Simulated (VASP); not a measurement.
NbSiO4:

```
CELL_PARAMETERS angstrom
3.29193 -3.24443 0.02316
3.31177 3.26395 0.07385
0.08384 0.04311 5.60118
ATOMIC_POSITIONS crystal
Nb 0.50628 0.49491 0.28437
Nb 0.47491 0.47223 0.71150
Si 0.98616 0.01679 0.97324
Si 0.96754 0.02751 0.50239
O 0.19154 0.15268 0.24208
O 0.19136 0.22504 0.77607
O 0.81665 0.80347 0.24717
O 0.79500 0.83595 0.78575
O 0.25573 0.69317 0.98729
O 0.26117 0.73340 0.47771
O 0.73986 0.26177 0.00733
O 0.70524 0.22353 0.49588
```

The cell was built by a generator and needn't be a form met in nature.

* Program: VASP 6.6.1
* Task: relaxation of cell and atoms
* Functional: PBE
* Potentials or basis: VASP PAW PBE potentials, release 64 (Nb_sv, Si, O)
* Cutoff: 520 eV
* k mesh: 5 × 5 × 4
* Occupations: gaussian, width 0.15 eV
* Spin: no spin polarisation

At the start: pressure 12.6 GPa; volume 10.03 Å³/atom.

How do energy, volume and symmetry change on relaxing?

Over 21 steps the energy falls by 430.6 meV/atom and the volume is 9.88 Å³/atom (-1.5 %); space group Cmmm (No. 65, to 0.05 Å).

The path:
```tsv
step	energy change (eV)	largest force (eV/Å)	pressure (GPa)	volume (Å³)
1	0.0000	10.6721	12.63	120.33
2	0.0250	10.4667	-7.33	134.49
3	-3.9990	2.0331	-12.24	126.58
4	-4.0182	2.1566	-11.80	126.27
5	-4.0269	2.2857	-11.23	125.93
6	-4.6885	2.1816	9.26	115.52
7	-4.7464	1.6403	3.83	117.68
8	-5.0602	0.8556	1.33	117.98
9	-5.0605	0.8761	1.28	117.99
10	-5.1337	0.3770	-1.60	119.20
11	-5.1359	0.3764	-1.21	119.02
12	-5.1566	0.2378	0.76	118.21
13	-5.1567	0.2371	0.92	118.15
14	-5.1645	0.1644	-0.25	118.63
15	-5.1645	0.1497	-0.25	118.61
16	-5.1669	0.0580	-0.04	118.53
17	-5.1669	0.0595	-0.05	118.53
18	-5.1674	0.0352	0.09	118.47
19	-5.1674	0.0346	0.09	118.47
20	-5.1676	0.0300	-0.02	118.53
21	-5.1676	0.0242	-0.05	118.52
```

Final structure:
```xyz
12
Lattice="3.2366 -3.2898 0.0006 3.2364 3.2900 0.0005 -0.0002 0.0001 5.5654" Properties=species:S:1:pos:R:3 pbc="T T T"
Nb    3.1911    0.0136    1.3876
Nb    3.1913    0.0140    4.1701
Si    6.4281    0.0142    5.5623
Si    6.4270    0.0138    2.7791
O     1.1410    0.0133    1.3871
O     1.1400    0.0123    4.1694
O     5.2414    0.0146    1.3876
O     5.2410    0.0136    4.1710
O     3.1913    1.5241    5.5619
O     3.1890    1.5244    2.7788
O     3.1940   -1.4976    5.5617
O     3.1902   -1.4974    2.7796
```

The PBE cell relaxation behind this (12 atoms in its input) took 11 min of wall time on 4 MPI ranks of Intel Xeon Platinum 8488C (Sapphire Rapids). Launch command: `mpirun -np 4 vasp_std > vasp.out`. The host was shared with other jobs, which can slow a run.
